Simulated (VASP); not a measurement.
A run of VASP 6.6.1 is set up as follows.

Contents of INCAR:

```
SYSTEM = Mg2SiO4
ALGO = Fast
DIPOL = 0.5 0.5 0.499
EDIFF = 1E-6
ENCUT = 520
GGA = PE
IDIPOL = 3
ISIF = 2
ISMEAR = 0
IVDW = 12
LASPH = .TRUE.
LCHARG = .TRUE.
LDIPOL = .TRUE.
LELF = .TRUE.
LREAL = Auto
LVACPOTAV = .TRUE.
LVHAR = .TRUE.
LWAVE = .FALSE.
NBANDS = 84
NELM = 60
PREC = Accurate
SIGMA = 0.02
```

File KPOINTS:

```
k-points
0
G
  4 3 1
  0 0 0
```

File POSCAR:

```
Mg2SiO4
1.0
    4.7560000000      0.0000000000      0.0000000000
    0.0000000000      5.9800000000      0.0000000000
    0.0000000000      0.0000000000     26.6476564000
Mg Si O
8 4 16
Direct
    0.0000000000      0.0000000000      0.4042411099
    0.5092164347      0.0086190109      0.5960255136
    0.0000000000      0.5000000000      0.4042411099
    0.5092164347      0.4913809891      0.5960255136
    0.9971337068      0.2500000000      0.5112925794
    0.4898508969      0.7500000000      0.4886220544
    0.0463342207      0.7500000000      0.6653676199
    0.5085000000      0.2500000000      0.3189773942
    0.4265000000      0.2500000000      0.4402464526
    0.9248422297      0.7500000000      0.5572509964
    0.5735000000      0.7500000000      0.3682357673
    0.0852838568      0.2500000000      0.6341142020
    0.7659000000      0.2500000000      0.4393271672
    0.2651809220      0.7500000000      0.5614694491
    0.2341000000      0.7500000000      0.3691550526
    0.7487972937      0.2500000000      0.6280802221
    0.2338968942      0.2500000000      0.5764476357
    0.7216000000      0.7500000000      0.4245036911
    0.7673482432      0.7500000000      0.6143001832
    0.2784000000      0.2500000000      0.3839785288
    0.2775000000      0.0331000000      0.4667142098
    0.7761689553      0.9686656627      0.5314332528
    0.7225000000      0.5331000000      0.3417680100
    0.2247758614      0.4737137182      0.6598341714
    0.7225000000      0.9669000000      0.3417680100
    0.2247758614      0.0262862818      0.6598341714
    0.2775000000      0.4669000000      0.4667142098
    0.7761689553      0.5313343373      0.5314332528
```

Potentials or basis: VASP PAW PBE potentials, release 64 (Mg, Si, O).

Run with:

```bash
$ cat potpaw_PBE.64/Mg/POTCAR potpaw_PBE.64/Si/POTCAR potpaw_PBE.64/O/POTCAR > POTCAR
$ mpirun -np 1 vasp_std > vasp.out
```

Estimate the largest force.

3.514 eV/Å.

Predict the dispersion energy per atom.

-0.179 eV.

Forces in eV/Å, atoms in the order of the input:
```
Mg   0.012 -0.512 -0.216
Mg  -0.002 -0.002  0.003
Mg   0.012  0.512 -0.216
Mg  -0.002  0.002  0.003
Mg  -0.005  0.000 -0.008
Mg  -0.003  0.000  0.010
Mg   0.017  0.000 -0.019
Mg   1.163  0.000  3.316
Si   0.465  0.000  0.377
Si   0.016  0.000  0.019
Si  -0.456  0.000 -0.661
Si   0.018  0.000  0.013
O    0.459  0.000 -0.067
O    0.095  0.000  0.009
O    0.149  0.000  0.441
O   -0.080  0.000 -0.027
O    0.024  0.000 -0.049
O    0.419  0.000  0.372
O   -0.036  0.000  0.036
O   -0.407  0.000 -1.438
O   -0.246 -0.273  0.193
O   -0.034  0.066 -0.032
O   -0.663 -2.143 -1.124
O    0.014  0.050  0.013
O   -0.663  2.143 -1.124
O    0.014 -0.050  0.013
O   -0.246  0.273  0.193
O   -0.034 -0.066 -0.032
```

Run time: the PBE+D3(BJ) single point behind this (28 atoms in its input) took 12 min of wall time on one MPI rank of Intel Xeon Platinum 8488C (Sapphire Rapids). The host was shared with other jobs, which can slow a run.
